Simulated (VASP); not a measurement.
All values below come from PBE GGA, VASP's PBE PAW potentials (set 64) (plane waves; VASP 6.6.1).

A VASP calculation is set up with these files.

File POSCAR:
```
Ga35MgN36
1.0
  4.8683178924  -8.4321738171   0.0000000000
  4.8683178924   8.4321738171   0.0000000000
  0.0000000000   0.0000000000  10.5562839808
Ga N Mg
35 36 1
Cart
  1.6227710080  -0.9369072650   2.6390709952
  1.6227710080   0.9369072650   0.0000000000
  1.6227710080  -0.9369072650   7.9172129856
  1.6004887170   0.9578274882   5.2702670026
  3.2014691342   1.8993724488   2.5947029336
  3.2455468844   3.7476374921   0.0000000000
  3.2602345995   1.8338797548   7.9022864001
  3.2339164729   3.7420975539   5.3266586716
  4.8683178924   4.6845447571   2.6390709952
  4.8683178924   6.5583592871   0.0000000000
  4.8683178924   4.6845447571   7.9172129856
  4.8683178924   6.5583592871   5.2781419904
  3.2455468844  -3.7476374921   2.6390709952
  3.2455420161  -1.8738145300   0.0000000000
  3.2455468844  -3.7476374921   7.9172129856
  3.2358443268  -1.9192808112   5.2536936367
  4.8932826266  -0.9266621738   2.6806944229
  4.8683178924   0.9369156972   0.0000000000
  4.8189190707  -0.9258105242   7.9540121916
  6.5344510079   1.8690081909   2.6280713473
  6.4910889004   3.7476374921   0.0000000000
  6.4429509731   1.8943468732   7.9468550310
  6.4787087680   3.7219277942   5.2540208815
  4.8683178924  -6.5583592871   2.6390709952
  4.8683178924  -4.6845447571   0.0000000000
  4.8683178924  -6.5583592871   7.9172129856
  4.8683178924  -4.6845447571   5.2781419904
  6.4910889004  -3.7476374921   2.6390709952
  6.4910937687  -1.8738145300   0.0000000000
  6.4910889004  -3.7476374921   7.9172129856
  6.4693956759  -1.8785281151   5.2507906586
  8.1138647768  -0.9369072650   2.6390709952
  8.1138647768   0.9369072650   0.0000000000
  8.1138647768  -0.9369072650   7.9172129856
  8.1188255927   0.9537969091   5.2790603871
  1.6227710080  -0.9369072650   4.6289305256
  1.6227710080   0.9369072650   1.9898595304
  1.6227710080  -0.9369072650   9.9070725160
  1.6227710080   0.9369072650   7.2680015208
  3.2502983626   1.8680384909   4.5817439362
  3.2455468844   3.7476374921   1.9898595304
  3.2455420161   1.8738145300   9.9070725160
  3.2455468844   3.7476374921   7.2680015208
  4.8683178924   4.6845447571   4.6289305256
  4.8683178924   6.5583592871   1.9898595304
  4.8683178924   4.6845447571   9.9070725160
  4.8683178924   6.5583592871   7.2680015208
  3.2455468844  -3.7476374921   4.6289305256
  3.2455420161  -1.8738145300   1.9898595304
  3.2455468844  -3.7476374921   9.9070725160
  3.2455420161  -1.8738145300   7.2680015208
  4.8492389546  -0.9093340566   4.5998057381
  4.8683178924   0.9369156972   1.9898595304
  4.8683178924  -0.9369156972   9.9070725160
  4.8923284362   0.9345715528   7.2884173740
  6.4641281559   1.8310381122   4.6356232096
  6.4910889004   3.7476374921   1.9898595304
  6.4910937687   1.8738145300   9.9070725160
  6.4910889004   3.7476374921   7.2680015208
  4.8683178924  -6.5583592871   4.6289305256
  4.8683178924  -4.6845447571   1.9898595304
  4.8683178924  -6.5583592871   9.9070725160
  4.8683178924  -4.6845447571   7.2680015208
  6.4910889004  -3.7476374921   4.6289305256
  6.4910937687  -1.8738145300   1.9898595304
  6.4910889004  -3.7476374921   9.9070725160
  6.4910937687  -1.8738145300   7.2680015208
  8.1138647768  -0.9369072650   4.6289305256
  8.1138647768   0.9369072650   1.9898595304
  8.1138647768  -0.9369072650   9.9070725160
  8.1138647768   0.9369072650   7.2680015208
  4.8438107801   0.9742364985   5.2706681413
```

File KPOINTS:
```
Regular mesh
0
G
1 1 1
```

### INCAR
```
! general
SYSTEM  = Ga35MgN36
PREC    = Normal
ENCUT   = 400
LREAL   = Auto
LASPH   = .True.
ISYM    = 0
NELECT  = 285.0

! electronic loop
EDIFF   = 1E-5
NELM    = 100
NELMIN  = 4
ALGO    = Fast
LMAXMIX = 4

! smearing
ISMEAR  = 0
SIGMA   = 0.05

! functional
GGA     = PE

! spin
ISPIN   = 2
MAGMOM  = 72*0.0139
NUPDOWN = 1

! ions
IBRION  = 2
NSW     = 60
ISIF    = 2
EDIFFG  = -0.03

! output
LWAVE   = .False.
LCHARG  = .False.
LORBIT  = 10
```

POTCAR, in this order: Ga N Mg (PBE.64 set). Program: vasp_gam.

What VASP printed:

### OSZICAR
```
...
RMM:  13    -0.435602804308E+03   -0.17718E-02   -0.80648E-03   722   0.205E-01    0.123E-01
RMM:  14    -0.435603211785E+03   -0.40748E-03   -0.29604E-03   824   0.945E-02    0.671E-02
RMM:  15    -0.435603256011E+03   -0.44227E-04   -0.43121E-04   738   0.451E-02    0.504E-02
RMM:  16    -0.435603309185E+03   -0.53173E-04   -0.34218E-04   729   0.389E-02    0.245E-02
RMM:  17    -0.435603323991E+03   -0.14807E-04   -0.15855E-04   749   0.236E-02    0.142E-02
RMM:  18    -0.435603327087E+03   -0.30954E-05   -0.34582E-05   503   0.124E-02
   1 F= -.43560333E+03 E0= -.43556906E+03  d E =-.435603E+03  mag=     1.0000
       N       E                     dE             d eps       ncg     rms          rms(c)
DAV:   1    -0.435893347557E+03   -0.29002E+00   -0.14566E+02   768   0.276E+01    0.253E+00
RMM:   2    -0.436077993073E+03   -0.18465E+00   -0.26021E+00   720   0.346E+00    0.119E+00
RMM:   3    -0.436067782324E+03    0.10211E-01   -0.31461E-01   743   0.119E+00    0.739E-01
RMM:   4    -0.436059372815E+03    0.84095E-02   -0.84092E-02   726   0.550E-01    0.484E-01
RMM:   5    -0.436059444364E+03   -0.71549E-04   -0.33077E-02   790   0.308E-01    0.205E-01
RMM:   6    -0.436059560148E+03   -0.11578E-03   -0.47410E-03   774   0.131E-01    0.111E-01
RMM:   7    -0.436059668556E+03   -0.10841E-03   -0.13223E-03   778   0.664E-02    0.523E-02
RMM:   8    -0.436059698350E+03   -0.29794E-04   -0.28896E-04   810   0.314E-02    0.199E-02
RMM:   9    -0.436059705716E+03   -0.73658E-05   -0.49891E-05   564   0.144E-02
   2 F= -.43605971E+03 E0= -.43602485E+03  d E =-.456379E+00  mag=     1.0000
       N       E                     dE             d eps       ncg     rms          rms(c)
DAV:   1    -0.436085178223E+03   -0.25480E-01   -0.62359E+00   768   0.584E+00    0.495E-01
RMM:   2    -0.436091729573E+03   -0.65514E-02   -0.10255E-01   720   0.669E-01    0.242E-01
RMM:   3    -0.436091359773E+03    0.36980E-03   -0.14006E-02   742   0.242E-01    0.154E-01
RMM:   4    -0.436091108551E+03    0.25122E-03   -0.30454E-03   738   0.106E-01    0.119E-01
RMM:   5    -0.436090991224E+03    0.11733E-03   -0.11194E-03   751   0.608E-02    0.437E-02
RMM:   6    -0.436091012211E+03   -0.20987E-04   -0.28597E-04   782   0.296E-02    0.204E-02
RMM:   7    -0.436091015684E+03   -0.34730E-05   -0.34745E-05   491   0.121E-02
   3 F= -.43609102E+03 E0= -.43605591E+03  d E =-.487689E+00  mag=     1.0000
       N       E                     dE             d eps       ncg     rms          rms(c)
DAV:   1    -0.436130257450E+03   -0.39245E-01   -0.87203E+00   768   0.729E+00    0.555E-01
RMM:   2    -0.436140838312E+03   -0.10581E-01   -0.14374E-01   720   0.823E-01    0.271E-01
RMM:   3    -0.436141375778E+03   -0.53747E-03   -0.20168E-02   758   0.295E-01    0.205E-01
RMM:   4    -0.436140821207E+03    0.55457E-03   -0.33240E-03   737   0.121E-01    0.127E-01
RMM:   5    -0.436140561283E+03    0.25992E-03   -0.16918E-03   720   0.827E-02    0.366E-02
RMM:   6    -0.436140592336E+03   -0.31053E-04   -0.37134E-04   801   0.379E-02    0.207E-02
RMM:   7    -0.436140596291E+03   -0.39544E-05   -0.56335E-05   599   0.155E-02
   4 F= -.43614060E+03 E0= -.43610599E+03  d E =-.495806E-01  mag=     1.0000
       N       E                     dE             d eps       ncg     rms          rms(c)
DAV:   1    -0.436141843336E+03   -0.12510E-02   -0.43858E-01   864   0.163E+00    0.127E-01
RMM:   2    -0.436142392963E+03   -0.54963E-03   -0.73462E-03   720   0.186E-01    0.616E-02
RMM:   3    -0.436142429505E+03   -0.36542E-04   -0.10649E-03   763   0.673E-02    0.476E-02
RMM:   4    -0.436142402960E+03    0.26546E-04   -0.17402E-04   736   0.275E-02    0.291E-02
RMM:   5    -0.436142390654E+03    0.12306E-04   -0.85388E-05   688   0.188E-02    0.875E-03
RMM:   6    -0.436142392220E+03   -0.15658E-05   -0.16392E-05   445   0.868E-03
   5 F= -.43614239E+03 E0= -.43610795E+03  d E =-.513765E-01  mag=     1.0000
       N       E                     dE             d eps       ncg     rms          rms(c)
DAV:   1    -0.436149008859E+03   -0.66182E-02   -0.25683E+00   752   0.401E+00    0.278E-01
RMM:   2    -0.436152272062E+03   -0.32632E-02   -0.41726E-02   720   0.434E-01    0.130E-01
RMM:   3    -0.436152603179E+03   -0.33112E-03   -0.65028E-03   774   0.161E-01    0.108E-01
RMM:   4    -0.436152453525E+03    0.14965E-03   -0.87147E-04   761   0.623E-02    0.690E-02
RMM:   5    -0.436152351581E+03    0.10194E-03   -0.59328E-04   720   0.490E-02    0.167E-02
RMM:   6    -0.436152355483E+03   -0.39023E-05   -0.85515E-05   699   0.204E-02
   6 F= -.43615236E+03 E0= -.43611817E+03  d E =-.996326E-02  mag=     1.0000
       N       E                     dE             d eps       ncg     rms          rms(c)
DAV:   1    -0.436152486451E+03   -0.13487E-03   -0.18103E-01   808   0.107E+00    0.758E-02
RMM:   2    -0.436152730238E+03   -0.24379E-03   -0.30262E-03   720   0.117E-01    0.362E-02
RMM:   3    -0.436152758596E+03   -0.28358E-04   -0.48822E-04   783   0.439E-02    0.305E-02
RMM:   4    -0.436152748013E+03    0.10582E-04   -0.62598E-05   607   0.169E-02    0.194E-02
RMM:   5    -0.436152741283E+03    0.67305E-05   -0.45735E-05   604   0.137E-02
   7 F= -.43615274E+03 E0= -.43611865E+03  d E =-.103491E-01  mag=     1.0000
       N       E                     dE             d eps       ncg     rms          rms(c)
DAV:   1    -0.436154278158E+03   -0.15301E-02   -0.55864E-01   752   0.191E+00    0.138E-01
RMM:   2    -0.436155057986E+03   -0.77983E-03   -0.95568E-03   720   0.215E-01    0.614E-02
RMM:   3    -0.436155143242E+03   -0.85255E-04   -0.15422E-03   785   0.797E-02    0.426E-02
RMM:   4    -0.436155114977E+03    0.28265E-04   -0.20857E-04   732   0.324E-02    0.222E-02
RMM:   5    -0.436155113937E+03    0.10399E-05   -0.70279E-05   684   0.176E-02
   8 F= -.43615511E+03 E0= -.43612097E+03  d E =-.237265E-02  mag=     1.0000
       N       E                     dE             d eps       ncg     rms          rms(c)
DAV:   1    -0.436155129634E+03   -0.14657E-04   -0.70227E-03   864   0.214E-01    0.179E-02
RMM:   2    -0.436155141666E+03   -0.12032E-04   -0.13694E-04   718   0.260E-02    0.836E-03
RMM:   3    -0.436155143443E+03   -0.17771E-05   -0.22423E-05   482   0.101E-02    0.578E-03
RMM:   4    -0.436155143502E+03   -0.58786E-07   -0.46031E-06   424   0.448E-03
   9 F= -.43615514E+03 E0= -.43612097E+03  d E =-.240222E-02  mag=     1.0000
       N       E                     dE             d eps       ncg     rms          rms(c)
DAV:   1    -0.436156049898E+03   -0.90645E-03   -0.24558E-01   736   0.124E+00    0.853E-02
RMM:   2    -0.436156339306E+03   -0.28941E-03   -0.38259E-03   720   0.137E-01    0.417E-02
RMM:   3    -0.436156375047E+03   -0.35740E-04   -0.65976E-04   790   0.515E-02    0.311E-02
RMM:   4    -0.436156365475E+03    0.95720E-05   -0.89092E-05   702   0.196E-02
  10 F= -.43615637E+03 E0= -.43612221E+03  d E =-.122197E-02  mag=     1.0000
       N       E                     dE             d eps       ncg     rms          rms(c)
DAV:   1    -0.436156382655E+03   -0.76089E-05   -0.14719E-02   816   0.303E-01    0.233E-02
RMM:   2    -0.436156396547E+03   -0.13892E-04   -0.21434E-04   723   0.330E-02    0.126E-02
RMM:   3    -0.436156399149E+03   -0.26019E-05   -0.43430E-05   544   0.133E-02    0.976E-03
RMM:   4    -0.436156398440E+03    0.70883E-06   -0.65709E-06   430   0.543E-03
  11 F= -.43615640E+03 E0= -.43612222E+03  d E =-.125494E-02  mag=     1.0000
       N       E                     dE             d eps       ncg     rms          rms(c)
DAV:   1    -0.436156645062E+03   -0.24591E-03   -0.17290E-01   736   0.106E+00    0.730E-02
RMM:   2    -0.436156873464E+03   -0.22840E-03   -0.28117E-03   720   0.118E-01    0.334E-02
RMM:   3    -0.436156904732E+03   -0.31269E-04   -0.49705E-04   799   0.444E-02    0.236E-02
RMM:   4    -0.436156897682E+03    0.70501E-05   -0.55501E-05   620   0.169E-02
  12 F= -.43615690E+03 E0= -.43612273E+03  d E =-.499242E-03  mag=     1.0000
```

**OUTCAR**
```
------------------------ aborting loop because EDIFF is reached ----------------------------------------
  FORCE on cell =-STRESS in cart. coord.  units (eV):
  Direction    XX          YY          ZZ          XY          YZ          ZX
  --------------------------------------------------------------------------------------
  Total      -23.8565969    -23.4436615    -31.1462282     -0.0506854      0.0000302      0.0101200
  in kB      -44.1021269    -43.3387603    -57.5779905     -0.0936987      0.0000559      0.0187082
  external PRESSURE =     -48.3396259 kB  Pullay stress =       0.0000000 kB
  volume of cell :      866.68
      direct lattice vectors                 reciprocal lattice vectors
     4.868317892 -8.432173817  0.000000000     0.102704879 -0.059296690  0.000000000
     4.868317892  8.432173817  0.000000000     0.102704879  0.059296690  0.000000000
     0.000000000  0.000000000 10.556283981     0.000000000  0.000000000  0.094730305
  FREE ENERGIE OF THE ION-ELECTRON SYSTEM (eV)
  ---------------------------------------------------
  free  energy   TOTEN  =      -436.1568976824 eV

  energy  without entropy=     -436.0885687710  energy(sigma->0) =     -436.12273323

 total charge

# of ion       s       p       d       tot
------------------------------------------
    1        0.984   1.336   0.349   2.669
    2        0.984   1.342   0.353   2.679
    3        0.984   1.337   0.351   2.672
    4        0.988   1.351   0.354   2.693
    5        0.985   1.342   0.352   2.678
    6        0.984   1.342   0.353   2.679
    7        0.984   1.341   0.353   2.678
    8        0.988   1.351   0.354   2.693
    9        0.983   1.336   0.349   2.668
   10        0.983   1.335   0.351   2.669
   11        0.984   1.338   0.351   2.673
   12        0.984   1.334   0.349   2.668
   13        0.983   1.335   0.349   2.668
   14        0.985   1.342   0.353   2.679
   15        0.984   1.336   0.350   2.670
   16        0.988   1.351   0.354   2.692
   17        0.985   1.342   0.352   2.678
   18        0.981   1.323   0.345   2.648
   19        0.984   1.340   0.353   2.677
   20        0.985   1.342   0.351   2.678
   21        0.984   1.341   0.353   2.678
   22        0.984   1.340   0.353   2.677
   23        0.988   1.350   0.354   2.692
   24        0.984   1.336   0.349   2.669
   25        0.983   1.337   0.351   2.671
   26        0.984   1.336   0.350   2.670
   27        0.983   1.333   0.347   2.663
   28        0.984   1.336   0.349   2.669
   29        0.984   1.342   0.353   2.679
   30        0.984   1.337   0.351   2.671
   31        0.988   1.351   0.354   2.692
   32        0.983   1.336   0.349   2.669
   33        0.984   1.342   0.353   2.679
   34        0.984   1.337   0.351   2.671
   35        0.988   1.351   0.354   2.693
   36        1.233   2.431   0.000   3.664
   37        1.234   2.434   0.000   3.667
   38        1.232   2.438   0.000   3.670
   39        1.233   2.432   0.000   3.665
   40        1.239   2.437   0.000   3.676
   41        1.234   2.434   0.000   3.667
   42        1.234   2.435   0.000   3.669
   43        1.233   2.432   0.000   3.665
   44        1.233   2.431   0.000   3.664
   45        1.233   2.435   0.000   3.667
   46        1.232   2.438   0.000   3.670
   47        1.233   2.435   0.000   3.668
   48        1.238   2.426   0.000   3.664
   49        1.234   2.434   0.000   3.667
   50        1.232   2.437   0.000   3.670
   51        1.233   2.433   0.000   3.665
   52        1.239   2.436   0.000   3.675
   53        1.236   2.418   0.000   3.653
   54        1.234   2.435   0.000   3.669
   55        1.235   2.445   0.000   3.680
   56        1.239   2.435   0.000   3.675
   57        1.234   2.434   0.000   3.667
   58        1.234   2.436   0.000   3.669
   59        1.233   2.433   0.000   3.666
   60        1.238   2.426   0.000   3.664
   61        1.232   2.436   0.000   3.668
   62        1.232   2.437   0.000   3.669
   63        1.232   2.436   0.000   3.668
   64        1.238   2.427   0.000   3.665
   65        1.234   2.434   0.000   3.668
   66        1.232   2.438   0.000   3.670
   67        1.233   2.433   0.000   3.666
   68        1.233   2.430   0.000   3.664
   69        1.234   2.434   0.000   3.667
   70        1.232   2.439   0.000   3.670
   71        1.233   2.432   0.000   3.665
   72        0.179   0.192   0.066   0.437
--------------------------------------------------
tot         79.059 134.707  12.360 226.126

 magnetization (x)

# of ion       s       p       d       tot
------------------------------------------
    1       -0.001  -0.001   0.003   0.001
    2       -0.001  -0.001   0.002   0.001
    3       -0.001  -0.000   0.002   0.001
    4       -0.002  -0.000   0.006   0.004
    5       -0.002  -0.002   0.005   0.001
    6       -0.001  -0.001   0.002   0.001
    7       -0.001   0.000   0.003   0.003
    8       -0.002  -0.000   0.006   0.004
    9       -0.001  -0.001   0.003   0.001
...
```
(Selected blocks of OUTCAR.)

**CONTCAR**
```
Ga35MgN36
   1.00000000000000
     4.8683178924000003   -8.4321738171000007    0.0000000000000000
     4.8683178924000003    8.4321738171000007    0.0000000000000000
     0.0000000000000000    0.0000000000000000   10.5562839808000000
  Ga              N               Mg
    35    36     1
Direct
     0.2220736696131586    0.1108287223537935    0.2500061183127581
     0.1108962563177473    0.2216880173857831    0.9996415221489829
     0.2220703004448985    0.1108855305341497    0.7497922862819781
     0.1107299102835836    0.2223774746721043    0.4998141064449662
     0.2200941762917506    0.4434675230437793    0.2502907316902759
     0.1107928171007897    0.5557636989796307    0.9996652737007479
     0.2232907444533202    0.4448215977096122    0.7508471339068791
     0.1104742703962190    0.5542227371546925    0.4999813203784472
     0.2221372592525362    0.7777958657369086    0.2501821732978161
     0.1110610706389685    0.8887602013169381    0.9996575176235617
     0.2221352934730760    0.7774467307224527    0.7498384658644783
     0.1108806681939600    0.8884412311002252    0.5001896973096036
     0.5555831758039901    0.1111035562831852    0.2502930994468903
     0.4441371445952572    0.2217798194955383    0.9996826369555608
     0.5554053786034020    0.1107884608669855    0.7502204528698965
     0.4447454653712001    0.2224816842040176    0.4999890641933351
     0.5561313445716112    0.4434147952801602    0.2504121463010868
     0.4442858763994080    0.5554521307499939    0.9996428401936267
     0.5544574799551875    0.4447429727810169    0.7508441096308726
     0.5563320384191541    0.7792833967268812    0.2504395936046767
     0.4441878190445323    0.8889511006182798    0.9997570119321805
     0.5545022443693219    0.7757087034934631    0.7508114115081821
     0.4448567960954848    0.8884132816518432    0.5001265589439076
     0.8887682879201790    0.1110455086560063    0.2501411868369320
     0.7777838994595173    0.2222237639680230    0.0001094388064162
     0.8887231056261043    0.1109602496979258    0.7500150696355404
     0.7775524660857134    0.2219594286201352    0.4998900532397154
     0.8885830737236187    0.4444220084423081    0.2502650957598317
     0.7781188028148726    0.5557801291977069    0.9999236332186522
     0.8885479029719543    0.4441051637684830    0.7501774597929827
     0.7763888238264459    0.5543702929580480    0.5001594740130185
     0.8889306660286506    0.7778123302025840    0.2502561492671334
     0.7780547863265274    0.8889608459357952    0.9997046574349051
     0.8884727234757972    0.7774035653966904    0.7500323642787009
     0.7766352178904128    0.8883707236893447    0.5001234057018078
     0.2219032406788695    0.1106097669863179    0.4383806376843009
     0.1105918642235384    0.2211949056297658    0.1876254648765657
     0.2220919763787578    0.1108070147967824    0.9379180865591675
     0.1108652998914206    0.2218551086186905    0.6883610332710870
     0.2125172159784947    0.4393700023992477    0.4355995707411730
     0.1103866126875632    0.5560286578296505    0.1876942772304040
     0.2211931056309668    0.4439328819892105    0.9395984147532366
     0.1107147126763652    0.5552110277689616    0.6885170111662541
     0.2219727185854745    0.7772557334725191    0.4385634260822142
     0.1110091676428370    0.8887423538575284    0.1881809888312573
     0.2221240543927413    0.7778066887240560    0.9379296427513365
     0.1108002577062918    0.8884663721394376    0.6882491184678259
     0.5552873833774349    0.1107132082661549    0.4383436953722371
     0.4438560923088575    0.2212345205190732    0.1877001391960263
     0.5557809511233723    0.1111919512012769    0.9383100535791253
     0.4442335558824744    0.2216987638873903    0.6884330651618938
     0.5593939698817985    0.4396171056270041    0.4357290985827904
     0.4441196163799438    0.5554528774052998    0.1889784726922012
     0.5558370317835696    0.4439343483340782    0.9396424266488741
     0.4439994226808062    0.5550019181538930    0.6946092408681676
     0.5595914206863838    0.7860122354397293    0.4357695147173152
     0.4439603694277791    0.8892407352619546    0.1877607621996991
     0.5558987307890368    0.7784743043008963    0.9396082239127995
     0.4443036958701022    0.8885810834485542    0.6885182182038941
     0.8884364654088364    0.1105715063541035    0.4382215511762328
     0.7777337473477648    0.2222526072692498    0.1884691268577431
     0.8886934843215466    0.1111869821089843    0.9381288009957226
     0.7775590015437636    0.2219884415291151    0.6881542110397212
     0.8882696144827810    0.4441071345877968    0.4383089136532516
     0.7784064198510705    0.5560652496870404    0.1878389601323897
     0.8885911206656786    0.4441624617478354    0.9382452128823919
     0.7774376244634207    0.5551794510899307    0.6886010850358516
     0.8885462891330405    0.7773726505288739    0.4386151675028789
     0.7786307672218932    0.8892552697158355    0.1876599870203303
     0.8889586063171866    0.7777255903995258    0.9380768452035888
     0.7775260331804955    0.8886453765613375    0.6885493696388816
     0.4435874035592777    0.5548314689684143    0.4991409247847591
```

At this cut-off the stress carries a Pulay error, which pulls relaxed volumes low. The cell is charged, with a uniform compensating background, so its pressure is not that of GaN with an isolated defect. The supercell is sampled at Γ alone, which is coarse: total energies, pressure and levels can be off, energies of defects by several tenths of an eV.

The cell is a supercell with a defect, built from GaN (wurtzite): Mg_Ga, charge +2. Mg_Ga is an acceptor, so this charge takes further electrons out of the valence band: the holes spread over the nitrogen atoms of the whole cell, and this is not a bound charge state of the defect.
